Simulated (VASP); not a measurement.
# MoI (P4/mmm) in VASP: further runs

Aim: see how the results for MoI move with the level of theory and the settings. Levels: PBE+D3(BJ), PBE+D4, PBE+TS, PBE+TS-HI. Tasks: relaxation of cell and atoms.

All numbers are computed with VASP 6.6.1; they aren't measurements. Logs are shortened: lines on timing, memory, paths and dates and some standing lists are left out, and cuts for length are marked.

## (1) The crystal as given

The structure is tetragonal, space group P4/mmm (No. 123). The conventional cell has a = 3.623 Å, b = 3.623 Å, c = 5.042 Å, α = 90.00°, β = 90.00°, γ = 90.00°. Mo (site symmetry 4/mmm) is surrounded by 4 I at 2.56 Å. I (site symmetry 4/mmm) is surrounded by 4 Mo at 2.56 Å.

The cell was built by a generator and needn't be a form met in nature.

## (2) Relaxation of cell and atoms, PBE+D3(BJ)

Contents of INCAR:

```
ALGO = Normal ; EDIFF = 1E-6
EDIFFG = -0.005 ; ENCUT = 600
GGA = PE ; IBRION = 2
ISIF = 3 ; ISMEAR = -1
IVDW = 12 ; LASPH = True
LCHARG = False ; LREAL = False
LWAVE = False ; NELM = 100
NSW = 40 ; PREC = Accurate
SIGMA = 0.05
```

Contents of KPOINTS:

```
k-points
0
Gamma
  7 7 5
```

Contents of POSCAR:

```
MoI
1.0
    3.6232628200      0.0000000000      0.0000000000
    0.0000000000      3.6232628200      0.0000000000
    0.0000000000      0.0000000000      5.0420814100
Mo I
1 1
Direct
    0.5000000000      0.5000000000      0.5000000000
    0.0000000000      0.0000000000      0.5000000000
```

Potentials or basis: VASP PAW PBE potentials, release 64 (Mo_sv, I).

Run with:

```
$ cat potpaw_PBE.64/Mo_sv/POTCAR potpaw_PBE.64/I/POTCAR > POTCAR
$ mpirun -np 1 vasp_std > vasp.out
```

OUTCAR:

```text
EDIFF = 1E-6
   EDIFFG = -0.005
   ENCUT = 600
   GGA = PE
   IBRION = 2
   ISIF = 3
   ISMEAR = -1
   IVDW = 12
   LASPH = True
   LREAL = False
   NELM = 100
   NSW = 40
   PREC = Accurate
 IVDW          = 12

 ion  position               nearest neighbor table
   1  0.500  0.500  0.500-   2 2.56   2 2.56   2 2.56   2 2.56
   2  0.000  0.000  0.500-   1 2.56   1 2.56   1 2.56   1 2.56

  LATTYP: Found a simple tetragonal cell.
 ALAT       =     3.6232628200
 C/A-ratio  =     1.3915858883

  Lattice vectors:

 A1 = (   3.6232628200,   0.0000000000,   0.0000000000)
 A2 = (   0.0000000000,   3.6232628200,   0.0000000000)
 A3 = (   0.0000000000,   0.0000000000,   5.0420814100)

Analysis of symmetry for initial positions (statically):
=====================================================================
 Subroutine PRICEL returns:
 Original cell was already a primitive cell.

 Routine SETGRP: Setting up the symmetry group for a
 simple tetragonal supercell.

 Subroutine GETGRP returns: Found 16 space group operations
 (whereof 16 operations were pure point group operations)
 out of a pool of 16 trial point group operations.

The static configuration has the point symmetry D_4h.

Analysis of symmetry for dynamics (positions and initial velocities):
=====================================================================
 Subroutine PRICEL returns:
 Original cell was already a primitive cell.

 Routine SETGRP: Setting up the symmetry group for a
 simple tetragonal supercell.

 Subroutine GETGRP returns: Found 16 space group operations
 (whereof 16 operations were pure point group operations)
 out of a pool of 16 trial point group operations.

The dynamic configuration has the point symmetry D_4h.

 Subroutine INISYM returns: Found 16 space group operations
 (whereof 16 operations are pure point group operations),
 and found     1 'primitive' translations

----------------------------------------------------------------------------------------

                                     Primitive cell

  volume of cell :      66.1926

  direct lattice vectors                    reciprocal lattice vectors
     3.623262820  0.000000000  0.000000000     0.275994332  0.000000000  0.000000000
     0.000000000  3.623262820  0.000000000     0.000000000  0.275994332  0.000000000
     0.000000000  0.000000000  5.042081410     0.000000000  0.000000000  0.198330792

  length of vectors
     3.623262820  3.623262820  5.042081410     0.275994332  0.275994332  0.198330792

  position of ions in fractional coordinates (direct lattice)
     0.500000000  0.500000000  0.500000000
     0.000000000  0.000000000  0.500000000

  ion indices of the primitive-cell ions
   primitive index   ion index
                 1           1
                 2           2

----------------------------------------------------------------------------------------

 KPOINTS: k-points

Automatic generation of k-mesh.
 Grid dimensions read from file:
 generate k-points for:    7    7    5

 Generating k-lattice:

  Cartesian coordinates                     Fractional coordinates (reciprocal lattice)
     0.039427762  0.000000000  0.000000000     0.142857143  0.000000000  0.000000000
     0.000000000  0.039427762  0.000000000     0.000000000  0.142857143  0.000000000
     0.000000000  0.000000000  0.039666158     0.000000000  0.000000000  0.200000000

  Length of vectors
     0.039427762  0.039427762  0.039666158

  Shift w.r.t. Gamma in fractional coordinates (k-lattice)
     0.000000000  0.000000000  0.000000000

 Subroutine IBZKPT returns following result:
 ===========================================

 Found     30 irreducible k-points:

 Following reciprocal coordinates:
            Coordinates               Weight
  0.000000  0.000000  0.000000      1.000000
  0.142857  0.000000  0.000000      4.000000
  0.285714  0.000000  0.000000      4.000000
  0.428571  0.000000  0.000000      4.000000
  0.142857  0.142857  0.000000      4.000000
  0.285714  0.142857  0.000000      8.000000
[... 16 lines left out ...]
  0.285714  0.000000  0.400000      8.000000
  0.428571  0.000000  0.400000      8.000000
 [... further k-points ...]
   k-points           NKPTS =     30   k-points in BZ     NKDIM =     30   number of bands    NBANDS=     14
   number of dos      NEDOS =    301   number of ions     NIONS =      2
   total plane-waves  NPLWV =  36000
   dimension x,y,z NGX =    30 NGY =   30 NGZ =   40
   dimension x,y,z NGXF=    60 NGYF=   60 NGZF=   80
   ions per type =               1   1
   NGX,Y,Z   is equivalent  to a cutoff of  13.76, 13.76, 13.19 a.u.
   NGXF,Y,Z  is equivalent  to a cutoff of  27.53, 27.53, 26.38 a.u.
 SYSTEM =  unknown system
   PREC   = accura    normal or accurate (medium, high low for compatibility)
   ISTART =      0    job   : 0-new  1-cont  2-samecut
   ICHARG =      2    charge: 1-file 2-atom 10-const
   ISPIN  =      1    spin polarized calculation?
   LNONCOLLINEAR =      F non collinear calculations
   LSORBIT =      F    spin-orbit coupling
   LASPH  =      T    aspherical Exc in radial PAW
   ENCUT  =  600.0 eV  44.10 Ry    6.64 a.u.   7.24  7.24 10.07*2*pi/ulx,y,z
   NELM   =    100;   NELMIN=  2; NELMDL= -5     # of ELM steps
   EDIFF  = 0.1E-05   stopping-criterion for ELM
   LREAL  =      F    real-space projection
   EDIFFG = -.5E-02   stopping-criterion for IOM
   NSW    =     40    number of steps for IOM
   IBRION =      2    ionic relax: 0-MD 1-quasi-New 2-CG
   NFREE  =      1    steps in history (QN), initial steepest desc. (CG)
   ISIF   =      3    stress and relaxation
   ISYM   =      2    0-nonsym 1-usesym 2-fastsym
   POTIM  = 0.5000    time-step for ionic-motion
   TEBEG  =    0.0;   TEEND  =   0.0 temperature during run
   PSTRESS=    0.0 pullay stress
   NELECT =      21.0000    total number of electrons
   NUPDOWN=      -1.0000    fix difference up-down
   EMIN   =  10.00;   EMAX   =-10.00  energy-range for DOS
   EFERMI =   0.00;   METHOD = LEGACY
   ISMEAR =    -1;   SIGMA  =   0.05  broadening in eV -4-tet -1-fermi 0-gaus
   EFERMI_NEDOS =   21; number of points for ismear=-14 and -15
   IALGO  =     38    algorithm
   IMIX   =      4    mixing-type and parameters
     AMIX     =   0.40;   BMIX     =  1.00
     AMIX_MAG =   1.60;   BMIX_MAG =  1.00
  volume/ion in A,a.u.               =      33.10       223.34
  Fermi-wavevector in a.u.,A,eV,Ry     =   1.116550  2.109973 16.962157  1.246683
  Thomas-Fermi vector in A             =   2.253165
   LORBIT       =      0    0 simple, 1 ext, 2 COOP (PROOUT), +10 PAW based schemes
   GGA     = PE    functional components
   LHFCALC =     F    Hartree Fock is set to
   AEXX    =    0.0000 exact exchange contribution
   IVDW    =    12    specifies the selected vdW correction
   LEPSILON=     F    determine dielectric tensor
   LRPA    =     F    only Hartree local field effects (RPA)
 conjugate gradient relaxation of ions
 non-spin polarized calculation
  energy-cutoff  :      600.00
  volume of cell :       66.19
 maximum number of plane-waves:      2219
 NGX is ok and might be reduce to    30
   NGX = 15   NGY = 15   NGZ = 21

--------------------------------------- Ionic step        1  -------------------------------------------

 number of electron      21.0000000 magnetization

 Free energy of the ion-electron system (eV)
  ---------------------------------------------------
  ext. energy  EPLUGINS =         0.00000000
  ---------------------------------------------------
  free energy    TOTEN  =        -7.86229461 eV

  energy without entropy =       -7.80268462  energy(sigma->0) =       -7.83248961

------------------------ aborting loop because EDIFF is reached ----------------------------------------

 Edisp (eV)   -0.81764

 E8    (eV) :    -0.3648

  FORCE on cell =-STRESS in cart. coord.  units (eV):
  Direction    XX          YY          ZZ          XY          YZ          ZX
  --------------------------------------------------------------------------------------
  -------------------------------------------------------------------------------------
  Total       6.46781     6.46781    -2.16172     0.00000     0.00000     0.00000
  in kB     156.55195   156.55195   -52.32392     0.00000     0.00000     0.00000
  external pressure =       86.93 kB  Pullay stress =        0.00 kB
[... 1336 lines left out ...]
  band No.  band energies     occupation
      1     -47.3248      2.00000
      2     -22.3467      2.00000
      3     -21.6496      2.00000
      4     -21.6032      2.00000
      5      -1.1527      2.00000
      6       4.3541      2.00000
      7       6.7152      2.00000
      8       8.2055      2.00000
      9      10.7637      2.00000
     10      10.9647      2.00000
     11      13.4446      0.00206
     12      13.7751      0.00000
     13      16.8299      0.00000
     14      18.6946      0.00000

 [... further k-points ...]

[... ionic steps 4 to 21 ...]

--------------------------------------- Ionic step       22  -------------------------------------------

 number of electron      20.9999998 magnetization

------------------------ aborting loop because EDIFF is reached ----------------------------------------

 Edisp (eV)   -1.29842

 E8    (eV) :    -0.5982
[... 69 lines left out ...]
  energy  without entropy=      -10.5057241557  energy(sigma->0) =      -10.52073808

--------------------------------------- Ionic step       24  -------------------------------------------

 number of electron      20.9999998 magnetization

 Free energy of the ion-electron system (eV)
  ---------------------------------------------------
  ext. energy  EPLUGINS =         0.00000000
  ---------------------------------------------------
  free energy    TOTEN  =        -9.23714351 eV

  energy without entropy =       -9.20708230  energy(sigma->0) =       -9.22211291

 E-fermi :   9.7907     XC(G=0): -11.0853

 val. band max:        9.7757178872   @ k =   0.4286   0.1429   0.2000
 cond. band min:       9.8330277575   @ k =   0.4286   0.2857   0.2000
 fundamental gap:      0.0573098702
 Fermi energy:         9.7907017797

 k-point     1 :       0.0000    0.0000    0.0000
  band No.  band energies     occupation
      1     -51.0516      2.00000
      2     -25.3166      2.00000
      3     -25.3166      2.00000
      4     -24.7772      2.00000
      5      -6.3657      2.00000
      6       5.5688      2.00000
      7       5.5688      2.00000
      8       6.7244      2.00000
      9       7.3813      2.00000
     10       8.3990      2.00000
     11       9.3717      1.99954
     12      10.7532      0.00000
[... 426 lines left out ...]
  FREE ENERGIE OF THE ION-ELECTRON SYSTEM (eV)
  ---------------------------------------------------
  free  energy   TOTEN  =       -10.5358273766 eV

  energy  without entropy=      -10.5057661688  energy(sigma->0) =      -10.52079677

 reached required accuracy - stopping structural energy minimisation
```

It took 5.6 min on 1 thread of Intel Xeon Platinum 8488C (Sapphire Rapids), shared host; peak memory 0.23 GiB.

What came out:

```
Free energy                            : -10.5358 eV
Relaxed volume                         : 22.76 Å³/atom
Relaxed cell                           : a = 3.834 Å, b = 3.834 Å, c = 3.096 Å, α = 90.00°, β = 90.00°, γ = 90.00°
Space group after relaxing (to 0.05 Å) : P4/mmm (No. 123)
Energy gained by relaxing              : 927.9 meV/atom
Ionic steps                            : 24
Pressure after relaxing                : 0.0 GPa
Band gap on the k mesh                 : none (metal or under the smearing width)
Dispersion energy per atom             : -0.649 eV
```

The path:
| step | energy change (eV) | largest force (eV/Å) | pressure (GPa) | volume (Å³) |
| --- | --- | --- | --- | --- |
| 1 | 0.0000 | 0.0000 | 8.69 | 66.19 |
| 2 | 0.1889 | 0.0000 | -9.10 | 83.84 |
| 3 | -0.3613 | 0.0000 | -2.91 | 73.22 |
| 4 | -0.3628 | 0.0000 | -2.46 | 72.82 |
| 5 | -0.3628 | 0.0000 | -2.31 | 72.69 |
| 6 | -0.5052 | 0.0000 | -3.02 | 68.94 |
| 7 | -1.0935 | 0.0000 | -5.15 | 58.45 |
| 8 | -0.2980 | 0.0000 | 36.48 | 37.17 |
| 9 | -1.3289 | 0.0000 | -5.45 | 55.07 |
| 10 | -1.8522 | 0.0000 | -1.56 | 46.15 |
| 11 | -1.8488 | 0.0000 | 3.55 | 45.61 |
| 12 | -1.6092 | 0.0000 | -7.86 | 52.32 |
| 13 | -1.8442 | 0.0000 | -2.66 | 46.80 |
| 14 | -1.8484 | 0.0000 | -2.16 | 46.46 |
| 15 | -1.8516 | 0.0000 | -1.28 | 45.93 |
| 16 | -1.8516 | 0.0000 | -1.05 | 45.85 |
| 17 | -1.8338 | 0.0000 | 2.25 | 44.88 |
| 18 | -1.8559 | 0.0000 | -0.13 | 45.55 |
| 19 | -1.8559 | 0.0000 | -0.13 | 45.55 |
| 20 | -1.8554 | 0.0000 | 1.23 | 45.39 |
| 21 | -1.8559 | 0.0000 | -0.01 | 45.53 |
| 22 | -1.8559 | 0.0000 | -0.06 | 45.53 |
| 23 | -1.8558 | 0.0000 | 0.37 | 45.46 |
| 24 | -1.8559 | 0.0000 | 0.02 | 45.52 |

Final structure:
```cif
data_structure
_symmetry_space_group_name_H-M 'P 1'
_symmetry_Int_Tables_number 1
_cell_length_a 3.8343
_cell_length_b 3.8343
_cell_length_c 3.0961
_cell_angle_alpha 90.000
_cell_angle_beta 90.000
_cell_angle_gamma 90.000
_cell_volume 45.52
loop_
_atom_site_label
_atom_site_type_symbol
_atom_site_fract_x
_atom_site_fract_y
_atom_site_fract_z
_atom_site_occupancy
Mo1 Mo 0.50000 0.50000 0.50000 1
I1 I 0.00000 0.00000 0.50000 1
```

Levels at points of the mesh, in eV from the Fermi level:
```
           k point  band 7  band 8  band 9  band 10  band 11  band 12  band 13  band 14
(0.00, 0.00, 0.00)   -4.22   -3.07   -2.41    -1.39    -0.42     0.96     0.96     1.04
```

Caveat: the volume moved by over 15 % at a fixed basis, so the end points are rough; an odd number of electrons without spin polarisation forces a metal; a magnetic or distorted state may lie lower. Spin-orbit coupling is left out, which matters for the levels of I.

[end of part 1 of 2]
